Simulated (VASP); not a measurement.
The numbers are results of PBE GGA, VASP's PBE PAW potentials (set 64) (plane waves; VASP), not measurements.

A VASP calculation is set up with these files.

**POSCAR**
```
LiMg31O31
1
    8.4869590160     0.0000000000     0.0000000000
    0.0000000000     8.4869590160     0.0000000000
    0.0000000000     0.0000000000     8.4869590160
Mg O Li
31 31 1
Direct
  0.4999094738   0.9998137786   0.9982376352
  0.7491394522   0.2505810938   0.0000140616
  0.7508091304   0.9998945847   0.2505760702
  0.9999399666   0.9999040670   0.9992331480
  0.2506294968   0.2505471425   0.0000054862
  0.4999130803   0.4998681389   0.9905721522
  0.7492020369   0.7491773493   0.0000737283
  0.2490317283   0.9998357339   0.2507281383
  0.4998858416   0.2409432542   0.2527332622
  0.7587639516   0.4998250316   0.2528188703
  0.4999865911   0.9998995019   0.5019119891
  0.7466301005   0.2530953405   0.4998653089
  0.7498983628   0.9998890352   0.7494121014
  0.9997694062   0.4998901649   0.9982763944
  0.2505720657   0.7491191142   0.0001271658
  0.9999308112   0.2490182059   0.2505845119
  0.2409176748   0.4999245753   0.2526815067
  0.4998637591   0.7587779352   0.2528394758
  0.9999039018   0.9999035381   0.5011991697
  0.2531325011   0.2531554014   0.4998980533
  0.7465763457   0.7465687392   0.4999576775
  0.2498396472   0.9997841952   0.7495633437
  0.4998533228   0.2521335548   0.7460554145
  0.7474475371   0.4998814212   0.7459135317
  0.9998051941   0.7507589203   0.2507768067
  0.9998855672   0.4999120469   0.5018663464
  0.2531095148   0.7466268461   0.4999104760
  0.9998163216   0.2498553113   0.7494828260
  0.2521312278   0.4997981888   0.7461960637
  0.4997476640   0.7474866195   0.7461068583
  0.9997771258   0.7499361140   0.7496172799
  0.7473198819   0.2525256524   0.2500297664
  0.9999003749   0.4999451804   0.2487377180
  0.9997441209   0.2495567041   0.4993485821
  0.2523504405   0.2523915488   0.2500130358
  0.7472356663   0.7472586396   0.2501035479
  0.9998900643   0.9998290914   0.2498531925
  0.4998776603   0.2458257407   0.4974079319
  0.7540872429   0.4998251353   0.4975061140
  0.9998535843   0.7502671583   0.4994131837
  0.7489357367   0.2506963887   0.7501284622
  0.9998874202   0.4999070380   0.7511874193
  0.9998557001   0.2504732917   0.0008049584
  0.2525603950   0.7472764605   0.2500525467
  0.4999444115   0.9998456752   0.2488099565
  0.2457715923   0.4999077676   0.4974202964
  0.4998247958   0.7539129296   0.4975481361
  0.7501927032   0.9998733851   0.4992754656
  0.2507321402   0.2506685897   0.7500164040
  0.4997610058   0.4997985215   0.7525398592
  0.7489632764   0.7490399356   0.7501507982
  0.9998646399   0.9998945953   0.7504710210
  0.4998985828   0.2521653490   0.0031960495
  0.7474573766   0.4998731904   0.0032219343
  0.9999370657   0.7493391717   0.0010122500
  0.2496420326   0.9998817561   0.4994186838
  0.2505981314   0.7489890617   0.7500709933
  0.4998929425   0.9999006184   0.7510787411
  0.2522894678   0.4998173782   0.0032848590
  0.4998522418   0.7475938352   0.0030866329
  0.7493887652   0.9998004770   0.0008326203
  0.2504652190   0.9999244527   0.0008986719
  0.4992285204   0.4996713358   0.5160423138
```

### KPOINTS
```
K-points
0
G
  1 1 1
0 0 0
```

INCAR:
```
! general
SYSTEM    =LiMg31O31
PREC      =Normal
ENCUT     =400   ! plane-wave cut-off (eV)
LREAL     =Auto   ! projection in real space or not
LASPH     =T   ! aspherical one-centre terms
ISYM      =0

! electronic loop
EDIFF     =1E-6
NELM      =100   ! most electronic steps
NELMIN    =4
ALGO      =Fast

! smearing
ISMEAR    =0   ! Gaussian
SIGMA     =0.05

! functional
GGA       =PE   ! PBE

! spin
ISPIN     =2   ! spin-polarised
MAGMOM    =63*0.0476
NUPDOWN   =3

! output
LWAVE     =F
LCHARG    =F
LORBIT    =11

! other
LHYPERFINE=T
```

POTCAR, in this order: Mg O Li (PBE.64 set). Program: vasp_gam. Read from the step before: WAVECAR.

Output of the run:

OSZICAR:
```
       N       E                     dE             d eps       ncg     rms          rms(c)
DAV:   1    -0.364982272914E+03   -0.36498E+03   -0.63587E-06   656   0.819E-03    0.355E-03
RMM:   2    -0.364982272467E+03    0.44719E-06   -0.12798E-06   437   0.253E-03    0.145E-03
RMM:   3    -0.364982272461E+03    0.56316E-08   -0.29125E-07   460   0.113E-03    0.721E-04
RMM:   4    -0.364982272439E+03    0.22143E-07   -0.27194E-08   202   0.537E-04
   1 F= -.36498227E+03 E0= -.36496313E+03  d E =-.382834E-01  mag=     3.0000
```

OUTCAR:
```
------------------------ aborting loop because EDIFF is reached ----------------------------------------
  FORCE on cell =-STRESS in cart. coord.  units (eV):
  Direction    XX          YY          ZZ          XY          YZ          ZX
  --------------------------------------------------------------------------------------
  Total       -7.2078875     -7.2229138     -8.1334260     -0.0019717      0.0051087      0.0054260
  in kB      -18.8913184    -18.9307013    -21.3170837     -0.0051677      0.0133895      0.0142212
  external PRESSURE =     -19.7130344 kB  Pullay stress =       0.0000000 kB
  volume of cell :      611.30
      direct lattice vectors                 reciprocal lattice vectors
     8.486959016  0.000000000  0.000000000     0.117827834  0.000000000  0.000000000
     0.000000000  8.486959016  0.000000000     0.000000000  0.117827834  0.000000000
     0.000000000  0.000000000  8.486959016     0.000000000  0.000000000  0.117827834
 POSITION                                       TOTAL-FORCE (eV/Angst)
 -----------------------------------------------------------------------------------
      4.24271      8.48538      8.47200         0.000318      0.000545      0.007487
      6.35792      2.12667      0.00012         0.005570     -0.005254     -0.003944
      6.37209      8.48606      2.12663        -0.003159     -0.002557      0.000906
      8.48645      8.48614      8.48045        -0.002605     -0.000714      0.001572
      2.12708      2.12638      0.00005        -0.005495     -0.004082     -0.001595
      4.24274      4.24236      8.40695        -0.000333      0.000680     -0.000553
      6.35845      6.35824      0.00063         0.000183      0.003464     -0.004774
      2.11352      8.48556      2.12792         0.001926      0.001857     -0.007628
      4.24251      2.04488      2.14494        -0.003030     -0.006269     -0.001073
      6.43960      4.24199      2.14566         0.008269      0.003721     -0.002966
      4.24337      8.48611      4.25971        -0.006781     -0.004666     -0.009886
      6.33662      2.14801      4.24234        -0.000811      0.002667      0.002462
      6.36436      8.48602      6.36023         0.001067     -0.002238      0.007960
      8.48500      4.24255      8.47233         0.002487     -0.001535      0.006043
      2.12659      6.35774      0.00108        -0.004717      0.008054     -0.006891
      8.48637      2.11341      2.12670        -0.002959     -0.000290     -0.000569
      2.04466      4.24284      2.14450        -0.002537     -0.006136      0.003212
      4.24232      6.43972      2.14584         0.003242      0.007483     -0.005166
      8.48614      8.48614      4.25366        -0.002382     -0.001709     -0.010416
      2.14833      2.14852      4.24261        -0.004334     -0.005710      0.001650
      6.33616      6.33610      4.24312        -0.000945      0.002049      0.000302
      2.12038      8.48513      6.36151        -0.003005      0.004047     -0.003513
      4.24223      2.13985      6.33174        -0.000435     -0.009457      0.001902
      6.34356      4.24247      6.33054         0.014573     -0.001453      0.010184
      8.48531      6.37166      2.12833         0.003196     -0.000109     -0.009179
      8.48599      4.24273      4.25932         0.000524     -0.001759     -0.003677
      2.14813      6.33659      4.24272        -0.000977      0.000510      0.005556
      8.48540      2.12051      6.36083         0.000552     -0.003225      0.002694
      2.13983      4.24177      6.33294        -0.013089      0.003389     -0.004053
      4.24134      6.34389      6.33218         0.005792      0.015530     -0.000782
      8.48507      6.36468      6.36197         0.002983     -0.000790     -0.004650
      6.34247      2.14317      2.12199        -0.007085      0.000662     -0.003928
      8.48611      4.24301      2.11103        -0.003522     -0.002891      0.007247
      8.48479      2.11798      4.23795         0.009412      0.007232     -0.008998
      2.14169      2.14204      2.12185         0.014212      0.010614      0.001939
      6.34176      6.34195      2.12262        -0.004718     -0.006753     -0.003912
      8.48603      8.48551      2.12049         0.000523      0.003388     -0.003816
      4.24244      2.08631      4.22148        -0.001112      0.006826      0.006475
      6.39991      4.24200      4.22231        -0.012423      0.003915      0.003769
      8.48572      6.36749      4.23850        -0.000226     -0.010851     -0.011080
      6.35619      2.12765      6.36631         0.001381      0.004795     -0.006196
      8.48600      4.24269      6.37530        -0.003159     -0.002194     -0.002518
      8.48573      2.12576      0.00683         0.000741      0.002912      0.008485
      2.14347      6.34210      2.12219         0.000179     -0.003909      0.000558
      4.24301      8.48565      2.11164        -0.002406      0.003327      0.001215
      2.08585      4.24270      4.22159         0.006894     -0.004871      0.007964
      4.24199      6.39843      4.22267         0.002304     -0.003626      0.003624
      6.36685      8.48588      4.23733        -0.006136     -0.000312     -0.004137
      2.12795      2.12741      6.36536         0.000055      0.005978      0.003906
      4.24145      4.24177      6.38677         0.002363      0.002552      0.012315
      6.35642      6.35707      6.36650        -0.000499     -0.005960     -0.005620
      8.48581      8.48606      6.36922        -0.000824     -0.001296     -0.003154
      4.24262      2.14012      0.02712        -0.001422      0.001871      0.002059
      6.34364      4.24240      0.02734         0.004287      0.001377      0.000079
      8.48642      6.35961      0.00859        -0.004192     -0.005200     -0.003101
      2.11870      8.48596      4.23855         0.001141     -0.000693     -0.013288
      2.12682      6.35664      6.36582         0.008366     -0.002280      0.005650
      4.24257      8.48612      6.37437        -0.001753     -0.003226      0.003946
      2.14117      4.24193      0.02788        -0.003971      0.002286     -0.003980
      4.24223      6.34480      0.02620        -0.000264     -0.004073      0.008618
      6.36003      8.48527      0.00707        -0.006889      0.005629      0.007169
      2.12569      8.48632      0.00763         0.003537     -0.005132      0.003229
      4.23693      4.24069      4.37963         0.012120      0.003859      0.014865
 -----------------------------------------------------------------------------------
    total drift:                               -0.003481     -0.005197     -0.015776
  FREE ENERGIE OF THE ION-ELECTRON SYSTEM (eV)
  ---------------------------------------------------
  free  energy   TOTEN  =      -364.9822724390 eV

  energy  without entropy=     -364.9439890006  energy(sigma->0) =     -364.96313072

 total charge

# of ion       s       p       d       tot
------------------------------------------
    1        0.150   0.171   0.074   0.395
    2        0.151   0.171   0.074   0.396
    3        0.150   0.170   0.073   0.393
    4        0.152   0.170   0.074   0.396
    5        0.151   0.171   0.074   0.396
    6        0.156   0.179   0.074   0.409
    7        0.151   0.171   0.074   0.396
    8        0.150   0.170   0.073   0.393
    9        0.154   0.175   0.073   0.401
   10        0.154   0.175   0.073   0.401
   11        0.154   0.176   0.078   0.407
   12        0.151   0.171   0.074   0.396
   13        0.152   0.169   0.073   0.394
   14        0.150   0.171   0.074   0.395
   15        0.151   0.171   0.074   0.396
   16        0.150   0.170   0.073   0.393
   17        0.154   0.175   0.073   0.402
   18        0.154   0.175   0.073   0.401
   19        0.152   0.171   0.074   0.397
   20        0.151   0.171   0.074   0.395
   21        0.151   0.171   0.074   0.395
...
```
(Selected blocks of OUTCAR.)

At this cut-off the stress carries a Pulay error, which pulls relaxed volumes low.  The supercell is sampled at Γ alone, which is coarse: total energies, pressure and levels can be off, energies of defects by several tenths of an eV.

The cell is a supercell with a defect, built from MgO (rock salt): Li_Mg-vac_O (Li on a Mg site next to an oxygen vacancy), neutral. NUPDOWN holds the total moment at 3 μB, which is an excited high-spin state and not the ground state: the highest filled spin-up level (7.80 eV) lies above the lowest empty spin-down level (6.14 eV). The energy, forces and stress belong to this excited state.
